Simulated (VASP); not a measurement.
A convergence study with VASP on CrRh3 (space group Pm-3m): one setting is varied, all else stays as given below, so the limit is that of these other settings.

```
CrRh3
1.0
    3.79055     0.00000     0.00000
    0.00000     3.79055     0.00000
    0.00000     0.00000     3.79055
Cr Rh
1 3
Cartesian
  0.00000   0.00000   0.00000
  0.00000   1.89528   1.89528
  1.89528   0.00000   1.89528
  1.89528   1.89528   0.00000
```

Method: PBEsol GGA, VASP's PBE PAW potentials (set 64) (plane waves; VASP). The tightest run used: 550 eV cut-off, 13×13×13 Monkhorst-Pack mesh, first-order Methfessel-Paxton smearing of 0.10 eV, potentials Cr_pv Rh_pv.

Other spin orders were not tried in this run.

### Question
The settings run are 1×1×1 mesh; 2×2×2 mesh; 3×3×3 mesh; 4×4×4 mesh; 5×5×5 mesh; 6×6×6 mesh; 7×7×7 mesh; 8×8×8 mesh; 9×9×9 mesh; 10×10×10 mesh; 11×11×11 mesh; 12×12×12 mesh; 13×13×13 mesh. From which on does the stress (every component) stay within 0.5 GPa of the tightest run?

### Answer
From 7×7×7 mesh on: it is off by 0.13 there and by no more than 0.5 in any finer run, while 6×6×6 mesh is off by 3.00. This is not a matter of k-point sampling alone: the 5×5×5 and 6×6×6 runs ended without a moment, so their stress belongs to another magnetic state than that of the tightest run. The 2×2×2 to 4×4×4 runs also ended with other moments, so the closeness in stress at 3×3×3 and 4×4×4 is no sign of convergence.
| setting | E (eV/atom) | pressure (GPa) | moment (μB) | irreducible k-points | difference judged (GPa) |
|---|---|---|---|---|---|
| 1×1×1 mesh | -6.6015 | 44.78 | 1.044 | 1 | 55.05 |
| 2×2×2 mesh | -9.0660 | -16.19 | -1.000 | 1 | 5.92 |
| 3×3×3 mesh | -8.7227 | -9.66 | 0.386 | 4 | 0.61 |
| 4×4×4 mesh | -8.7681 | -10.61 | 0.569 | 4 | 0.33 |
| 5×5×5 mesh | -8.7121 | -13.04 | 0.000 | 10 | 2.77 |
| 6×6×6 mesh | -8.7121 | -13.27 | 0.000 | 10 | 3.00 |
| 7×7×7 mesh | -8.7643 | -10.40 | 1.248 | 20 | 0.13 |
| 8×8×8 mesh | -8.7655 | -10.11 | 1.238 | 20 | 0.16 |
| 9×9×9 mesh | -8.7616 | -10.31 | 1.209 | 35 | 0.04 |
| 10×10×10 mesh | -8.7637 | -10.40 | 1.169 | 35 | 0.12 |
| 11×11×11 mesh | -8.7638 | -10.18 | 1.268 | 56 | 0.09 |
| 12×12×12 mesh | -8.7631 | -10.23 | 1.252 | 56 | 0.04 |
| 13×13×13 mesh | -8.7634 | -10.27 | 1.227 | 84 | 0.00 |

The structure comes from a computed database's CrRh3 entry (Pm-3m); how it stands against other phases isn't given here. The cell was not relaxed at this level.
